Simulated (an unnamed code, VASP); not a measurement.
# InSb (buckled honeycomb sheet of InSb) in two plane-wave programs, part 2 of 2

Aim: how closely do two programs agree when they are given the same cell, functional and k mesh? Of the first pair: The structure shown is the start of the unnamed-code relaxation below; VASP solves that cell, so the two are compared at the walk's first step.

VASP 6.6.1 and the unnamed code.

So far. Step 4 (Side by side): The forces differ by 1.9 meV/Å r.m.s., which is 1.2 % of the r.m.s. force of 0.162 eV/Å (both taken over all components). Where the cell holds vacuum, a pressure given here is an average over it and none of the material. Step 5 (unnamed code: relaxation, PBE): This is the run of step 2 again, met here at its other cell.

## (7) Comparison

What differs besides the data sets and the points named for the pairs above, as far as they apply: the data sets hold 28 valence electrons in the unnamed code (on its default PAW (the set named soft_2) files) and 18 in VASP; the cutoff is 420 eV in the unnamed code and 500 eV in VASP; the unnamed code's pressure holds a Pulay correction, VASP's none. Total energies have different zeros and are not compared.

Both answers:

```
              quantity  unnamed  VASP  difference
        pressure (GPa)   -0.02  -0.03       +0.01
gap on the k mesh (eV)   0.661  0.644      +0.017
```

The largest component of a force difference here is 3 meV/Å. A gap on the mesh is an upper bound, since the band edges may lie between its points. Where the cell holds vacuum, a pressure given here is an average over it and none of the material.

## (8) the unnamed code: relaxation, PBE

This run makes the geometry at which the two programs are then compared.

The structure compared here is the end of the unnamed-code relaxation.

The input, input.yaml:

```yaml
crystal:
  lattice:
    - [4.6883856674, -2.846e-07, 0.0]
    - [-2.3441925872, 4.060261233, 0.0]
    - [0.0, 0.0, 13.6]
  atoms:
    - { symbol: In, position: [0.3333333333, 0.6666666667, 0.5284322746] }
    - { symbol: Sb, position: [0.6666666667, 0.3333333333, 0.4715677254] }
kpoints:
  mp_grid: { grid: [6, 6, 1] }
scf:
  occupations: { method: fermi_dirac, width: 0.05 }
  max_iter: 100
hamiltonian:
  xc: pbe
relax:
  adjacent_minimum: "off"
  f_tol: 0.01
  max_steps: 60
  cell: { fix: [c, alpha, beta] }
```

On the command line:

```
$ dft run input.yaml --threads 4 --pin off --max-ram 10240MiB --backend cpu --events-out ev --progress --plain --runs-dir out
```

Numbers of over 12 decimals in the logs are rounded to 6 here.

What it wrote:

```text
[...]
Crystal: 2 atoms, lattice volume = 258.891 Å³
Basis set: ecut = 420 eV, 5031 PW (Γ), exchange–correlation on 64×64×192 points (8 copies of the dense FFT grid, shifted against one another)
Bands: 18, of which v1, the nominal top of the filled ones, is band 14 counted from 1 (13 counted from 0)
Symmetry: 6 space group operations
[...]
k-points: 7 of 36 (time reversal used)
[...]
-0.000000      -0.005735       0.000000
       -0.000000       0.000000      -0.000762
  P = ⅓ Tr σ = -0.0041 GPa (-0.041 kbar)
--- Relaxed structure (3 steps of the walk, 3 accepted, 1 SCFs on fresh bases) ---
[...]
cell:  # Å, volume = 257.6927 Å³
    - [4.677526, -2.839576097350996e-7, 0]
    - [-2.338763, 4.050857, 0]
    - [0, 0, 13.6]
  atoms:
    - { symbol: In, position: [0.333333, 0.666667, 0.528144] }
    - { symbol: Sb, position: [0.666667, 0.333333, 0.471856] }
[key lines of the parts left out:]
SCF converged after 5 iterations
Free energy (F): -12081.823573 eV
Fermi energy:    -1.347632 eV
```

It took 35 s on 4 threads of Intel Xeon at 2.50GHz (Skylake/Cascade Lake), shared host; peak memory 0.52 GiB.

## (9) VASP: single point, PBE, cell relaxed in part, pair 3

The same cell, functional, mesh and smearing now go to VASP, with its own data sets.

The input, INCAR:

```
SYSTEM = InSb
PREC = Accurate
ENCUT = 500
EDIFF = 1E-06
NELM = 120
ISMEAR = -1
SIGMA = 0.05
LREAL = .FALSE.
ALGO = Normal
GGA = PE
NBANDS = 15
LORBIT = 11
LWAVE = .FALSE.
LCHARG = .FALSE.
ISIF = 2
LASPH = .TRUE.
GGA_COMPAT = .FALSE.
EFERMI = MIDGAP
```

The input, POSCAR:

```
InSb
1.0
    4.6775263882     -0.0000002840      0.0000000000
   -2.3387629482      4.0508568210      0.0000000000
    0.0000000000      0.0000000000     13.6000000000
In Sb
1 1
Direct
    0.3333333333      0.6666666667      0.5281442825
    0.6666666667      0.3333333333      0.4718557175
```

The input, KPOINTS:

```
Automatic mesh
0
Gamma
6 6 1
0 0 0
```

Potentials, in the order of the species: In_d and Sb (PBE family, release 64).

On the command line:

```
$ mpirun -np 1 vasp_std
```

What it wrote:

```text
[... set-up lines as in an earlier step ...]
 entering main loop
       N       E                     dE             d eps       ncg     rms          rms(c)
DAV:   1     0.114848240763E+03    0.11485E+03   -0.67275E+03   210   0.866E+02
DAV:   2     0.201725796166E+01   -0.11283E+03   -0.10930E+03   252   0.215E+02
DAV:   3    -0.615379387075E+01   -0.81711E+01   -0.81525E+01   273   0.750E+01
DAV:   4    -0.640284682584E+01   -0.24905E+00   -0.24900E+00   284   0.180E+01
[...]
DAV:  19    -0.618588748112E+01   -0.62807E-05   -0.53927E-07   197   0.323E-03    0.972E-04
DAV:  20    -0.618588900596E+01   -0.15248E-05   -0.16439E-07   210   0.267E-03    0.322E-04
DAV:  21    -0.618588929833E+01   -0.29237E-06   -0.43262E-08   210   0.116E-03
   1 F= -.61858893E+01 E0= -.61858437E+01  d E =-.911672E-04
```

Parts of OUTCAR (step 9):

```text
  Total       -0.0189067     -0.0189067     -0.0104968      0.0000000      0.0000000     -0.0000000
  in kB       -0.1175502     -0.1175502     -0.0652630      0.0000000      0.0000000     -0.0000000
  external PRESSURE =      -0.1001211 kB  Pullay stress =       0.0000000 kB

 POSITION                                       TOTAL-FORCE (eV/Angst)
 -----------------------------------------------------------------------------------
      0.00000      2.70057      7.18276        -0.000000      0.000000      0.003634
      2.33876      1.35029      6.41724         0.000000     -0.000000     -0.003634
 -----------------------------------------------------------------------------------
    total drift:                               -0.000000      0.000000     -0.000920

  FREE ENERGIE OF THE ION-ELECTRON SYSTEM (eV)
  ---------------------------------------------------
  free  energy   TOTEN  =        -6.1858892983 eV

  energy  without entropy=       -6.1857981311  energy(sigma->0) =       -6.18584371

[... 3 further parts left out ...]
[key lines of the parts left out:]
E-fermi :  -1.9615
```

## (10) Differences

What differs besides the data sets and the points named for the pairs above, as far as they apply: the data sets hold 28 valence electrons in the unnamed code (on its default PAW (the set named soft_2) files) and 18 in VASP. Total energies have different zeros and are not compared.

Both answers:

```
              quantity  unnamed  VASP  difference
        pressure (GPa)    0.00  -0.01       +0.01
gap on the k mesh (eV)   0.688  0.672      +0.016
```

A gap on the mesh is an upper bound, since the band edges may lie between its points. Where the cell holds vacuum, a pressure given here is an average over it and none of the material.

## (11) What came out

| Item | Value |
| --- | --- |
| r.m.s. force difference (single point, PBE, start cell, pair 1) | 1.9 meV/Å |
| difference in gap on the k mesh (single point, PBE, cell relaxed in part, pair 2) | 0.017 eV |
| difference in gap on the k mesh (single point, PBE, cell relaxed in part, pair 3) | 0.016 eV |

**Reading.** The difference in gap on the k mesh is 0.017 eV (single point, PBE, cell relaxed in part, pair 2), within the 0.08 eV picked in this series as the mark of a large difference. The data sets hold unlike numbers of valence electrons (28 in the unnamed code and 18 in VASP), so part of the differences may come from the potentials. 1 further pair of this series is not shown here. How closely two codes agree says nothing of how well the functional describes the real material.

[Lines on the potential files, build, host, timing and source positions are cut from VASP's logs without a mark.]

[Logs are printed without paths, hosts, clocks, repeated set-up lines and the standing remarks that a program may print on its own settings, such as how far it seeks lower states.]

[Hosts, paths, dates, database ids (printed as entryN), source tags and the programs' standing remarks are cut or masked in the printed files.]

[VASP runs that did not converge can be left out without a line of their own.]
